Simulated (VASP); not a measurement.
A cell of CdSe (zinc blende) near equilibrium:

```xyz
2
Lattice="0.0000 3.0957 3.0957 3.0957 0.0000 3.0957 3.0957 3.0957 0.0000" Properties=species:S:1:pos:R:3 pbc="T T T"
Cd     6.1913     6.1913     6.1913
Se     1.5478     1.5478     1.5478
```

Level of theory: PBE GGA, VASP's PBE PAW potentials (set 64) (plane waves; VASP 6.6.1).

| run | ΔE (meV/atom) | σxx | σyy | σzz | largest shear component, with its sign (GPa) | gap (eV) |
|---|---|---|---|---|---|---|
| as it is | 0.0 | 0.32 | 0.32 | 0.32 | 0.00 | 0.50 |
| after one change | 3.3 | 0.39 | 0.39 | 0.38 | -1.17 | 0.46 |
Stress is in GPa, positive when the cell is compressed; gaps are those on the k-mesh, and 0.00 means metallic.

Task: Name the change that produced these shifts.
(A) shear strain γ_xy = +3.0 %
(B) biaxial strain of -2.0 % in the xy plane
(C) isotropic strain of +3.0 %
(D) biaxial strain of -1.0 % in the xy plane

Result: A, shear strain γ_xy = +3.0 %

The compound is CdSe in the zinc blende structure, whereas wurtzite is the usual form.
